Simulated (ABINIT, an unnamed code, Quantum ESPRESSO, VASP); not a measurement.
**Code comparison for TlCl (Pm-3m, 2 atoms in the cell)**

Self-consistent single point.

```xyz
2
Lattice="3.8400 0.0000 0.0000 0.0000 3.8400 0.0000 0.0000 0.0000 3.8400" Properties=species:S:1:pos:R:3 pbc="T T T"
Tl     0.0000     0.0000     0.0000
Cl     1.9200     1.9200     1.9200
```

Shared settings, as the unnamed code writes them: kpoints.mp_grid.grid = 7 7 7; scf.occupations.method = fermi_dirac; scf.occupations.width = 0.0015 Ry. Potentials and cutoffs stand in the table.

| code | model | pressure (GPa) | gap on the mesh (eV) | cutoff |
|---|---|---|---|---|
| VASP | LDA (PZ), VASP's LDA PAW potentials (set 64) | – | 2.342 | 300 eV |
| unnamed code | LDA (PW92), default PAW files made with PBE | -3.27 | 2.357 | 30.9 Ry |
| Quantum ESPRESSO | LDA (PZ), PSlibrary PAW (LDA) pseudopotentials | -3.95 | 2.357 | 55 Ry |
| ABINIT | LDA (PW92), norm-conserving pseudopotentials (PseudoDojo nc-sr-04 LDA standard) | -3.31 | 2.362 | 31 Ha |

A dash marks a value that a program does not give, or that is left out as unsure.

Gaps are read on the mesh.

On the unnamed code's run: spin-orbit coupling is off.

The spread over the programs that give each value: pressure within 0.68 GPa; gap on the mesh within 0.020 eV.

The unnamed code's pressure is given at a fixed set of plane waves, as the other plane-wave codes print theirs. The same LDA comes in different parametrisations, which differ slightly.

VASP's run is marked for a possible Pulay error in its stress at this cutoff; no cutoff test was made.

The starting cell has typed, rounded lattice constants, without a prior relaxation at this level.

Left out of this page: GPAW, CP2K, Elk, FLEUR and SIESTA (not drawn, or without a comparable value).

Keys are those of the unnamed code.
